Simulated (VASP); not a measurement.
# Ir in VASP: further runs

The runs below take Ir through relaxation of the atoms, single point, with PBE.

Program: VASP 6.6.1. These are calculated values, not measurements. Logs are shortened: lines on timing, memory, paths and dates and some standing lists are left out, and cuts for length are marked.

## (1) The cell of the first run

The cell holds a slab with vacuum, 4 atoms: a = 2.709 Å, b = 2.709 Å, c = 19.747 Å, α = 90.00°, β = 90.00°, γ = 90.00°.

## (2) Relaxation of the atoms, PBE

INCAR

```
SYSTEM = Ir
PREC = Accurate
ENCUT = 520
EDIFF = 1E-7
ISMEAR = -1
SIGMA = 0.05
LREAL = .FALSE.
LASPH = .TRUE.
NELM = 80
ALGO = Normal
ISIF = 2
LWAVE = .FALSE.
LCHARG = .FALSE.
GGA = PE
IBRION = 2
NSW = 60
EDIFFG = -0.02
KPAR = 4
```

KPOINTS

```
Automatic mesh
0
G
  16 16 1
  0 0 0
```

POSCAR

```
Ir
1.0
    2.7090675001      0.0000000000      0.0000000000
    0.0000000000      2.7090675001      0.0000000000
    0.0000000000      0.0000000000     19.7468000000
Ir
4
Selective dynamics
Direct
    0.0000000000      0.0000000000      0.6455121840  T T T
    0.5000000000      0.5000000000      0.5485040610  F F F
    0.0000000000      0.0000000000      0.4514959390  F F F
    0.5000000000      0.5000000000      0.3544878160  T T T
```

Potentials or basis: VASP PAW PBE potentials, release 64 (Ir).

Command:

```sh
$ cat potpaw_PBE.64/Ir/POTCAR > POTCAR
$ mpirun -np 4 vasp_std > vasp.out
```

OUTCAR:

```text
SYSTEM = Ir
   PREC = Accurate
   ENCUT = 520
   EDIFF = 1E-7
   ISMEAR = -1
   LREAL = .FALSE.
   LASPH = .TRUE.
   NELM = 80
   ISIF = 2
   GGA = PE
   IBRION = 2
   NSW = 60
   EDIFFG = -0.02

 ion  position               nearest neighbor table
   1  0.000  0.000  0.646-   2 2.71   2 2.71   2 2.71   2 2.71
   2  0.500  0.500  0.549-   3 2.71   3 2.71   3 2.71   3 2.71   1 2.71   1 2.71   1 2.71   1 2.71

   3  0.000  0.000  0.451-   2 2.71   2 2.71   2 2.71   2 2.71   4 2.71   4 2.71   4 2.71   4 2.71

   4  0.500  0.500  0.354-   3 2.71   3 2.71   3 2.71   3 2.71

  LATTYP: Found a simple tetragonal cell.
 ALAT       =     2.7090675001
 C/A-ratio  =     7.2891502332

  Lattice vectors:

 A1 = (   2.7090675001,   0.0000000000,   0.0000000000)
 A2 = (   0.0000000000,   2.7090675001,   0.0000000000)
 A3 = (   0.0000000000,   0.0000000000,  19.7468000000)

Analysis of symmetry for initial positions (statically):
=====================================================================
 Subroutine PRICEL returns:
 Original cell was already a primitive cell.

 Routine SETGRP: Setting up the symmetry group for a
 simple tetragonal supercell.

 Subroutine GETGRP returns: Found 16 space group operations
 (whereof  8 operations were pure point group operations)
 out of a pool of 16 trial point group operations.

The static configuration has the point symmetry C_4v.
 The point group associated with its full space group is D_4h.

Analysis of symmetry for dynamics (positions and initial velocities):
=====================================================================
 Subroutine PRICEL returns:
 Original cell was already a primitive cell.

 Routine SETGRP: Setting up the symmetry group for a
 simple tetragonal supercell.

 Subroutine GETGRP returns: Found 16 space group operations
 (whereof  8 operations were pure point group operations)
 out of a pool of 16 trial point group operations.

The dynamic configuration has the point symmetry C_4v.
 The point group associated with its full space group is D_4h.

Analysis of constrained symmetry for selective dynamics:
=====================================================================
 Subroutine PRICEL returns:
 Original cell was already a primitive cell.

 Routine SETGRP: Setting up the symmetry group for a
 simple tetragonal supercell.

 Subroutine GETGRP returns: Found 16 space group operations
 (whereof  8 operations were pure point group operations)
 out of a pool of 16 trial point group operations.

The constrained configuration has the point symmetry C_4v.
 The point group associated with its full space group is D_4h.

 Subroutine INISYM returns: Found 16 space group operations
 (whereof  8 operations are pure point group operations),
 and found     1 'primitive' translations

----------------------------------------------------------------------------------------

                                     Primitive cell

  volume of cell :     144.9227

  direct lattice vectors                    reciprocal lattice vectors
     2.709067500  0.000000000  0.000000000     0.369130706  0.000000000  0.000000000
     0.000000000  2.709067500  0.000000000     0.000000000  0.369130706  0.000000000
     0.000000000  0.000000000 19.746800000     0.000000000  0.000000000  0.050641117

  length of vectors
     2.709067500  2.709067500 19.746800000     0.369130706  0.369130706  0.050641117

  position of ions in fractional coordinates (direct lattice)
     0.000000000  0.000000000  0.645512184
     0.500000000  0.500000000  0.548504061
     0.000000000  0.000000000  0.451495939
     0.500000000  0.500000000  0.354487816

  ion indices of the primitive-cell ions
   primitive index   ion index
                 1           1
                 2           2
                 3           3
                 4           4

----------------------------------------------------------------------------------------

 KPOINTS: Automatic mesh

Automatic generation of k-mesh.
 Grid dimensions read from file:
 generate k-points for:   16   16    1

 Generating k-lattice:

  Cartesian coordinates                     Fractional coordinates (reciprocal lattice)
     0.023070669  0.000000000  0.000000000     0.062500000  0.000000000  0.000000000
     0.000000000  0.023070669  0.000000000     0.000000000  0.062500000  0.000000000
     0.000000000  0.000000000  0.050641117     0.000000000  0.000000000  1.000000000

  Length of vectors
     0.023070669  0.023070669  0.050641117

  Shift w.r.t. Gamma in fractional coordinates (k-lattice)
     0.000000000  0.000000000  0.000000000

 Subroutine IBZKPT returns following result:
 ===========================================

 Found     45 irreducible k-points:

 Following reciprocal coordinates:
            Coordinates               Weight
  0.000000  0.000000  0.000000      1.000000
  0.062500  0.000000  0.000000      4.000000
  0.125000  0.000000  0.000000      4.000000
  0.187500  0.000000  0.000000      4.000000
  0.250000  0.000000  0.000000      4.000000
  0.312500  0.000000  0.000000      4.000000
[... 16 lines left out ...]
  0.437500  0.125000  0.000000      8.000000
  0.500000  0.125000  0.000000      4.000000
 [... further k-points ...]
   k-points           NKPTS =     45   k-points in BZ     NKDIM =     45   number of bands    NBANDS=     22
   number of dos      NEDOS =    301   number of ions     NIONS =      4
   total plane-waves  NPLWV =  60000
   dimension x,y,z NGX =    20 NGY =   20 NGZ =  150
   dimension x,y,z NGXF=    40 NGYF=   40 NGZF=  300
   ions per type =               4
   NGX,Y,Z   is equivalent  to a cutoff of  12.27, 12.27, 12.63 a.u.
   NGXF,Y,Z  is equivalent  to a cutoff of  24.55, 24.55, 25.26 a.u.
 SYSTEM =  Ir
   PREC   = accura    normal or accurate (medium, high low for compatibility)
   ISTART =      0    job   : 0-new  1-cont  2-samecut
   ICHARG =      2    charge: 1-file 2-atom 10-const
   ISPIN  =      1    spin polarized calculation?
   LNONCOLLINEAR =      F non collinear calculations
   LSORBIT =      F    spin-orbit coupling
   LASPH  =      T    aspherical Exc in radial PAW
   ENCUT  =  520.0 eV  38.22 Ry    6.18 a.u.   5.04  5.04 36.72*2*pi/ulx,y,z
   NELM   =     80;   NELMIN=  2; NELMDL= -5     # of ELM steps
   EDIFF  = 0.1E-06   stopping-criterion for ELM
   LREAL  =      F    real-space projection
   EDIFFG = -.2E-01   stopping-criterion for IOM
   NSW    =     60    number of steps for IOM
   IBRION =      2    ionic relax: 0-MD 1-quasi-New 2-CG
   NFREE  =      1    steps in history (QN), initial steepest desc. (CG)
   ISIF   =      2    stress and relaxation
   ISYM   =      2    0-nonsym 1-usesym 2-fastsym
   POTIM  = 0.5000    time-step for ionic-motion
   TEBEG  =    0.0;   TEEND  =   0.0 temperature during run
   PSTRESS=    0.0 pullay stress
   NELECT =      36.0000    total number of electrons
   NUPDOWN=      -1.0000    fix difference up-down
   EMIN   =  10.00;   EMAX   =-10.00  energy-range for DOS
   EFERMI =   0.00;   METHOD = LEGACY
   ISMEAR =    -1;   SIGMA  =   0.05  broadening in eV -4-tet -1-fermi 0-gaus
   EFERMI_NEDOS =   21; number of points for ismear=-14 and -15
   IALGO  =     38    algorithm
   IMIX   =      4    mixing-type and parameters
     AMIX     =   0.40;   BMIX     =  1.00
     AMIX_MAG =   1.60;   BMIX_MAG =  1.00
  volume/ion in A,a.u.               =      36.23       244.50
  Fermi-wavevector in a.u.,A,eV,Ry     =   1.029114  1.944744 14.409602  1.059076
  Thomas-Fermi vector in A             =   2.163145
   LORBIT       =      0    0 simple, 1 ext, 2 COOP (PROOUT), +10 PAW based schemes
   GGA     = PE    functional components
   LHFCALC =     F    Hartree Fock is set to
   AEXX    =    0.0000 exact exchange contribution
   IVDW    =     0    specifies the selected vdW correction
   LEPSILON=     F    determine dielectric tensor
   LRPA    =     F    only Hartree local field effects (RPA)
 conjugate gradient relaxation of ions
 non-spin polarized calculation
  energy-cutoff  :      520.00
  volume of cell :      144.92
 maximum number of plane-waves:      3944
   NGX = 11   NGY = 11   NGZ = 73

--------------------------------------- Ionic step        1  -------------------------------------------

 number of electron      35.9999993 magnetization

 Free energy of the ion-electron system (eV)
  ---------------------------------------------------
  ext. energy  EPLUGINS =         0.00000000
  ---------------------------------------------------
  free energy    TOTEN  =       -32.69227691 eV

  energy without entropy =      -32.63857220  energy(sigma->0) =      -32.66542456

------------------------ aborting loop because EDIFF is reached ----------------------------------------

  FORCE on cell =-STRESS in cart. coord.  units (eV):
  Direction    XX          YY          ZZ          XY          YZ          ZX
  --------------------------------------------------------------------------------------
  -------------------------------------------------------------------------------------
  Total       -1.8237005     -1.8237005     -0.4042111      0.0000000      0.0000000     -0.0000000
  in kB      -20.1617266    -20.1617266     -4.4687131      0.0000000      0.0000000     -0.0000000
  external PRESSURE =     -14.9307221 kB  Pullay stress =       0.0000000 kB
[... 61 lines left out ...]
  energy  without entropy=      -32.6480896253  energy(sigma->0) =      -32.67473758

--------------------------------------- Ionic step        3  -------------------------------------------

 number of electron      35.9999995 magnetization

 Free energy of the ion-electron system (eV)
  ---------------------------------------------------
  ext. energy  EPLUGINS =         0.00000000
  ---------------------------------------------------
  free energy    TOTEN  =       -32.70492580 eV

  energy without entropy =      -32.65210142  energy(sigma->0) =      -32.67851361

 E-fermi :   0.6065     XC(G=0):  -6.4591

 val. band max:        0.6028923393   @ k =   0.4375   0.0625   0.0000
 cond. band min:       0.6094876464   @ k =   0.3125   0.3125   0.0000
 fundamental gap:      0.0065953070
 Fermi energy:         0.6065411666

 k-point     1 :       0.0000    0.0000    0.0000
  band No.  band energies     occupation
      1      -9.7463      2.00000
      2      -7.7961      2.00000
      3      -6.7268      2.00000
      4      -6.4075      2.00000
      5      -6.1743      2.00000
      6      -5.3229      2.00000
[... 574 lines left out ...]
      6      -4.0986      2.00000
[... 14 lines left out ...]
     21       3.4359      0.00000
     22       3.4359      0.00000

 [... further k-points ...]
[... 5 lines left out ...]
  --------------------------------------------------------------------------------------
  -------------------------------------------------------------------------------------
  Total       -0.9321489     -0.9321489      1.2198994      0.0000000      0.0000000      0.0000000
  in kB      -10.3052727    -10.3052727     13.4864673      0.0000000      0.0000000      0.0000000
  external PRESSURE =      -2.3746927 kB  Pullay stress =       0.0000000 kB
[... 19 lines left out ...]
  FREE ENERGIE OF THE ION-ELECTRON SYSTEM (eV)
  ---------------------------------------------------
  free  energy   TOTEN  =       -32.7049257997 eV

  energy  without entropy=      -32.6521014180  energy(sigma->0) =      -32.67851361

 reached required accuracy - stopping structural energy minimisation
```

Run time: 3 min. Hardware: 4 MPI ranks of Intel Xeon Platinum 8488C (Sapphire Rapids), shared host; peak memory 0.31 GiB.

What came out:

| Property | Result |
| --- | --- |
| Free energy | -32.7049 eV |
| Energy gained by relaxing | 3.2 meV/atom |
| Ionic steps | 3 |
| Band gap on the k mesh | zero (band 18 reaches 2.10 eV, above the bottom of band 19 at 0.04 eV) |

The path:
| step | energy change (eV) | largest force on free atoms (eV/Å) | pressure (GPa) |
| --- | --- | --- | --- |
| 1 | 0.0000 | 0.3486 | -1.49 |
| 2 | -0.0091 | 0.1885 | -0.88 |
| 3 | -0.0126 | 0.0154 | -0.24 |

Final structure:
```cif
data_structure
_symmetry_space_group_name_H-M 'P 1'
_symmetry_Int_Tables_number 1
_cell_length_a 2.7091
_cell_length_b 2.7091
_cell_length_c 19.7468
_cell_angle_alpha 90.000
_cell_angle_beta 90.000
_cell_angle_gamma 90.000
_cell_volume 144.92
loop_
_atom_site_label
_atom_site_type_symbol
_atom_site_fract_x
_atom_site_fract_y
_atom_site_fract_z
_atom_site_occupancy
Ir1 Ir 0.00000 0.00000 0.64380 1
Ir2 Ir 0.50000 0.50000 0.54850 1
Ir3 Ir 0.00000 0.00000 0.45150 1
Ir4 Ir 0.50000 0.50000 0.35620 1
```

Caveat: spin-orbit coupling is left out, which moves the levels of the heavy elements.

## (3) Single point, PBE

INCAR

```
  ALGO = Normal
  EDIFF = 1E-6
  ENCUT = 520
  GGA = PE
  ISIF = 2
  ISMEAR = -1
  LASPH = T
  LCHARG = F
  LREAL = F
  LWAVE = F
  NBANDS = 26
  NELM = 60
  PREC = Accurate
  SIGMA = 0.05
```

KPOINTS

```
k-points
0
Gamma
  16 16 1
```

POSCAR

```
Ir
1.0
    2.7090675001      0.0000000000      0.0000000000
    0.0000000000      2.7090675001      0.0000000000
    0.0000000000      0.0000000000     19.7468000000
Ir
4
Direct
    0.0000000000      0.0000000000      0.6434768045
    0.5000000000      0.5000000000      0.5485040610
    0.0000000000      0.0000000000      0.4514959390
    0.5000000000      0.5000000000      0.3565231955
```

Potentials or basis: VASP PAW PBE potentials, release 64 (Ir).

Command:

```sh
$ cat potpaw_PBE.64/Ir/POTCAR > POTCAR
$ mpirun -np 1 vasp_std > vasp.out
```

It took 2.5 min on 1 thread of AMD EPYC 9R45 (Zen 5), shared host; peak memory 0.27 GiB.

Results (log left out):

```yaml
Free_energy: -32.7047 eV
Largest_force: 0.667 eV/Å
Band_gap_on_the_k_mesh: zero (band 18 reaches 2.09 eV, above the bottom of band 19 at 0.03 eV)
```

Forces in eV/Å, atoms in the order of the input:
```
Ir   0.000  0.000  0.053
Ir   0.000  0.000  0.667
Ir   0.000  0.000 -0.667
Ir   0.000  0.000 -0.053
```

Levels at points of the mesh, in eV from the Fermi level:
```csv
k point,band 15,band 16,band 17,band 18,band 19,band 20,band 21,band 22
"(0.00, 0.00, 0.00)",-1.29,-0.95,-0.18,-0.09,-0.09,0.17,0.80,1.07
"(0.50, 0.00, 0.00)",-0.70,-0.70,-0.17,-0.17,0.84,0.84,1.48,1.48
"(0.50, 0.50, 0.00)",0.56,0.56,1.48,1.48,2.26,2.26,3.50,3.50
```

Caveat: spin-orbit coupling is left out, which moves the levels of the heavy elements.
